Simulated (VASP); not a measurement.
Here is a VASP 6.6.1 calculation.

File INCAR:

```
ALGO = Normal ; EDIFF = 1E-7
ENCUT = 520 ; ISIF = 2
ISMEAR = 0 ; ISPIN = 2
LASPH = T ; LCHARG = F
LDAU = T ; LDAUJ = 0 0 0
LDAUL = 2 2 -1 ; LDAUPRINT = 1
LDAUTYPE = 2 ; LDAUU = 5 5 0
LMAXMIX = 4 ; LORBIT = 11
LREAL = F ; LWAVE = F
MAGMOM = 0 3 0 0 ; NBANDS = 28
NELM = 120 ; PREC = Accurate
SIGMA = 0.05
```

File KPOINTS:

```
k-points
0
Gamma
  6 6 6
```

Contents of POSCAR:

```
FeAuO2
1.0
    1.7840822800      1.0300403900      6.7359410200
   -1.7840822800      1.0300403900      6.7359410200
    0.0000000000     -2.0600807700      6.7359410200
Au Fe O
1 1 2
Direct
    0.0000000000      0.0000000000      0.0000000000
    0.5000000000      0.5000000000      0.5000000000
    0.1066000000      0.1066000000      0.1066000000
    0.8934000000      0.8934000000      0.8934000000
```

Potentials or basis: VASP PAW LDA potentials, release 64 (Au, Fe, O).

Launch:

```sh
$ cat potpaw_LDA.64/Au/POTCAR potpaw_LDA.64/Fe/POTCAR potpaw_LDA.64/O/POTCAR > POTCAR
$ mpirun -np 1 vasp_std > vasp.out
```

Question: Predict the band gap on the k mesh.

Answer: 0.30 eV, indirect (least direct gap 0.57 eV).

Question: Estimate the site moments.

Answer: Au +0.09; Fe +4.14; O +0.29 μB.

Question: Predict the net moment.

Answer: 5.00 μB per cell.

Forces in eV/Å, atoms in the order of the input:
```
Au   0.000  0.000  0.000
Fe   0.000  0.000  0.000
O    0.000  0.000  1.109
O    0.000  0.000 -1.109
```

Caveat: spin-orbit coupling is left out, which moves the levels of the heavy elements; a cell with one magnetic atom can't hold antiferromagnetic order, which such compounds often take; forces of over 1 eV/Å show positions far from the minimum, so gaps and moduli don't describe the material at rest. The state reached can hang on the start; a lower one may exist.

Timing: the LDA+U single point behind this (4 atoms in its input) took 12 min (wall time) on one MPI rank of Intel Xeon Platinum 8488C (Sapphire Rapids). The host was shared with other jobs, which can slow a run.
